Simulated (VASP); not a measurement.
# Na6N (Pm-3m) in VASP: single point with PBE

Aim: the single point of Na6N with PBE.

Program: VASP 6.6.1. These are calculated values, not measurements. Logs are shortened: lines on timing, memory, paths and dates and some standing lists are left out, and cuts for length are marked.

## 1. The cell of the first run

It takes space group Pm-3m (No. 221, cubic). The conventional cell has a = 8.093 Å, b = 8.093 Å, c = 8.093 Å, α = 90.00°, β = 90.00°, γ = 90.00°. Na (site symmetry 4mm) is surrounded by 5 Na at 3.17 to 3.48 Å.

The cell was built by a generator and needn't be a form met in nature.

## 2. Single point, PBE (species swapped into the SmB6 type (Pm-3m, No. 221))

Input file INCAR:

```
SYSTEM = Na6N
  PREC = Accurate
  ENCUT = 520
  EDIFF = 1E-6
  ISMEAR = 0
  SIGMA = 0.1
  LREAL = .False.
  LASPH = .True.
  NELM = 100
  ALGO = Fast
  ISIF = 2
  LWAVE = .False.
  LCHARG = .False.
  GGA = PE
  NBANDS = 32
```

Input file KPOINTS:

```
regular mesh
0
Gamma
  6 6 6
  0 0 0
```

Input file POSCAR:

```
Na6N
1.0
    8.0928564750      0.0000000000      0.0000000000
    0.0000000000      8.0928564750      0.0000000000
    0.0000000000      0.0000000000      8.0928564750
Na N
6 1
Direct
    0.0000000000      0.0000000000      0.3042547929
    0.0000000000      0.0000000000      0.6957452071
    0.3042547929      0.0000000000      0.0000000000
    0.6957452071      0.0000000000      0.0000000000
    0.0000000000      0.3042547929      0.0000000000
    0.0000000000      0.6957452071      0.0000000000
    0.5000000000      0.5000000000      0.5000000000
```

Potentials or basis: VASP PAW PBE potentials, release 64 (Na_pv, N).

Command:

```sh
$ cat potpaw_PBE.64/Na_pv/POTCAR potpaw_PBE.64/N/POTCAR > POTCAR
$ mpirun -np 1 vasp_std > vasp.out
```

OUTCAR:

```text
SYSTEM = Na6N
   PREC = Accurate
   ENCUT = 520
   EDIFF = 1E-6
   ISMEAR = 0
   LREAL = .False.
   LASPH = .True.
   NELM = 100
   ISIF = 2
   GGA = PE

 ion  position               nearest neighbor table
   1  0.000  0.000  0.304-
   2  0.000  0.000  0.696-
   3  0.304  0.000  0.000-
   4  0.696  0.000  0.000-
   5  0.000  0.304  0.000-
   6  0.000  0.696  0.000-
   7  0.500  0.500  0.500-

  LATTYP: Found a simple cubic cell.
 ALAT       =     8.0928564750

  Lattice vectors:

 A1 = (   8.0928564750,   0.0000000000,   0.0000000000)
 A2 = (   0.0000000000,   8.0928564750,   0.0000000000)
 A3 = (   0.0000000000,   0.0000000000,   8.0928564750)

Analysis of symmetry for initial positions (statically):
=====================================================================
 Subroutine PRICEL returns:
 Original cell was already a primitive cell.

 Routine SETGRP: Setting up the symmetry group for a
 simple cubic supercell.

 Subroutine GETGRP returns: Found 48 space group operations
 (whereof 48 operations were pure point group operations)
 out of a pool of 48 trial point group operations.

The static configuration has the point symmetry O_h .

Analysis of symmetry for dynamics (positions and initial velocities):
=====================================================================
 Subroutine PRICEL returns:
 Original cell was already a primitive cell.

 Routine SETGRP: Setting up the symmetry group for a
 simple cubic supercell.

 Subroutine GETGRP returns: Found 48 space group operations
 (whereof 48 operations were pure point group operations)
 out of a pool of 48 trial point group operations.

The dynamic configuration has the point symmetry O_h .

 Subroutine INISYM returns: Found 48 space group operations
 (whereof 48 operations are pure point group operations),
 and found     1 'primitive' translations

----------------------------------------------------------------------------------------

                                     Primitive cell

  volume of cell :     530.0362

  direct lattice vectors                    reciprocal lattice vectors
     8.092856475  0.000000000  0.000000000     0.123565765  0.000000000  0.000000000
     0.000000000  8.092856475  0.000000000     0.000000000  0.123565765  0.000000000
[... 91 lines left out ...]
   LREAL  =      F    real-space projection
   EDIFFG = 0.1E-04   stopping-criterion for IOM
   NSW    =      0    number of steps for IOM
   IBRION =     -1    ionic relax: 0-MD 1-quasi-New 2-CG
   NFREE  =      0    steps in history (QN), initial steepest desc. (CG)
   ISIF   =      2    stress and relaxation
   ISYM   =      2    0-nonsym 1-usesym 2-fastsym
   POTIM  = 0.5000    time-step for ionic-motion
   TEBEG  =    0.0;   TEEND  =   0.0 temperature during run
   PSTRESS=    0.0 pullay stress
   NELECT =      47.0000    total number of electrons
   NUPDOWN=      -1.0000    fix difference up-down
   EMIN   =  10.00;   EMAX   =-10.00  energy-range for DOS
   EFERMI =   0.00;   METHOD = LEGACY
   ISMEAR =     0;   SIGMA  =   0.10  broadening in eV -4-tet -1-fermi 0-gaus
   EFERMI_NEDOS =   21; number of points for ismear=-14 and -15
   IALGO  =     68    algorithm
   IMIX   =      4    mixing-type and parameters
     AMIX     =   0.40;   BMIX     =  1.00
     AMIX_MAG =   1.60;   BMIX_MAG =  1.00
  volume/ion in A,a.u.               =      75.72       510.98
  Fermi-wavevector in a.u.,A,eV,Ry     =   0.730027  1.379551  7.251082  0.532939
  Thomas-Fermi vector in A             =   1.821895
   LORBIT       =      0    0 simple, 1 ext, 2 COOP (PROOUT), +10 PAW based schemes
   GGA     = PE    functional components
   LHFCALC =     F    Hartree Fock is set to
   AEXX    =    0.0000 exact exchange contribution
   IVDW    =     0    specifies the selected vdW correction
   LEPSILON=     F    determine dielectric tensor
   LRPA    =     F    only Hartree local field effects (RPA)
 non-spin polarized calculation
 RMM-DIIS sequential band-by-band and
 Gauss-broadening in eV      SIGMA  =   0.10
  energy-cutoff  :      520.00
  volume of cell :      530.04
 maximum number of plane-waves:     14328
   NGX = 31   NGY = 31   NGZ = 31

 number of electron      46.9999958 magnetization

 Free energy of the ion-electron system (eV)
  ---------------------------------------------------
  ext. energy  EPLUGINS =         0.00000000
  ---------------------------------------------------
  free energy    TOTEN  =        -6.73342493 eV

  energy without entropy =       -6.58246745  energy(sigma->0) =       -6.65794619

 E-fermi :  -1.8843     XC(G=0):  -4.3064

 val. band max:       -1.8872584940   @ k =   0.3333   0.1667   0.1667
 cond. band min:      -1.8756110874   @ k =   0.5000   0.3333   0.1667
 fundamental gap:      0.0116474066
 Fermi energy:        -1.8842554665

 k-point     1 :       0.0000    0.0000    0.0000
  band No.  band energies     occupation
      1     -27.3340      2.00000
      2     -27.3029      2.00000
      3     -27.3029      2.00000
      4     -27.2952      2.00000
      5     -27.2952      2.00000
      6     -27.2952      2.00000
[... 689 lines left out ...]
     31       1.1457      0.00000
     32       1.5849      0.00000

------------------------ aborting loop because EDIFF is reached ----------------------------------------

  FORCE on cell =-STRESS in cart. coord.  units (eV):
  Direction    XX          YY          ZZ          XY          YZ          ZX
  --------------------------------------------------------------------------------------
  -------------------------------------------------------------------------------------
  Total        0.1477733      0.1477733      0.1477733      0.0000000      0.0000000      0.0000000
  in kB        0.4466845      0.4466845      0.4466845      0.0000000      0.0000000      0.0000000
  external PRESSURE =       0.4466845 kB  Pullay stress =       0.0000000 kB

 VOLUME and BASIS-vectors are now :
 -----------------------------------------------------------------------------
  energy-cutoff  :      520.00
  volume of cell :      530.04
      direct lattice vectors                 reciprocal lattice vectors
     8.092856475  0.000000000  0.000000000     0.123565765  0.000000000  0.000000000
     0.000000000  8.092856475  0.000000000     0.000000000  0.123565765  0.000000000
     0.000000000  0.000000000  8.092856475     0.000000000  0.000000000  0.123565765

 POSITION                                       TOTAL-FORCE (eV/Angst)
 -----------------------------------------------------------------------------------
      0.00000      0.00000      2.46229         0.000000      0.000000      0.000814
      0.00000      0.00000      5.63057         0.000000     -0.000000     -0.000814
      2.46229      0.00000      0.00000         0.000814      0.000000      0.000000
      5.63057      0.00000      0.00000        -0.000814     -0.000000      0.000000
      0.00000      2.46229      0.00000         0.000000      0.000814     -0.000000
      0.00000      5.63057      0.00000         0.000000     -0.000814     -0.000000
      4.04643      4.04643      4.04643         0.000000      0.000000      0.000000
 -----------------------------------------------------------------------------------
    total drift:                                0.000000      0.000000     -0.000000

  FREE ENERGIE OF THE ION-ELECTRON SYSTEM (eV)
  ---------------------------------------------------
  free  energy   TOTEN  =        -6.7334249269 eV

  energy  without entropy=       -6.5824674467  energy(sigma->0) =       -6.65794619
```

OSZICAR:

```text
N       E                     dE             d eps       ncg     rms          rms(c)
DAV:   1     0.303955359254E+03    0.30396E+03   -0.22476E+04  1760   0.115E+03
DAV:   2     0.222954774568E+02   -0.28166E+03   -0.27645E+03  1312   0.318E+02
[... 12 lines left out ...]
RMM:  70    -0.673365432605E+01   -0.36969E-03   -0.12566E-04  1689   0.393E-02    0.203E-01
RMM:  71    -0.673362231057E+01    0.32015E-04   -0.22587E-05  1300   0.310E-02    0.189E-01
RMM:  72    -0.673347189778E+01    0.15041E-03   -0.50397E-06  1047   0.148E-02    0.127E-01
RMM:  73    -0.673342057274E+01    0.51325E-04   -0.40451E-06  1135   0.811E-03    0.680E-02
RMM:  74    -0.673342594423E+01   -0.53715E-05   -0.49859E-06  1063   0.101E-02    0.459E-02
RMM:  75    -0.673342431257E+01    0.16317E-05   -0.17720E-06   991   0.476E-03    0.351E-02
RMM:  76    -0.673342492692E+01   -0.61435E-06   -0.84717E-07   550   0.303E-03
   1 F= -.67334249E+01 E0= -.66579462E+01  d E =-.150957E+00
```

stdout:

```text
POSCAR found type information on POSCAR NaN
 POSCAR found :  2 types and       7 ions
 scaLAPACK will be used
 LDA part: xc-table for (Slater+PW92), standard interpolation
 POSCAR, INCAR and KPOINTS ok, starting setup
 FFT: planning ... GRIDC
 FFT: planning ... GRID_SOFT
 FFT: planning ... GRID
 WAVECAR not read
 entering main loop
```

Wall time 13 min (1 thread of Intel Xeon 6975P-C (Granite Rapids), shared host); peak memory 0.65 GiB.

What came out:

```
Free energy            : -6.7334 eV
Pressure               : 0.0 GPa
Band gap on the k mesh : none (metal or under the smearing width)
```
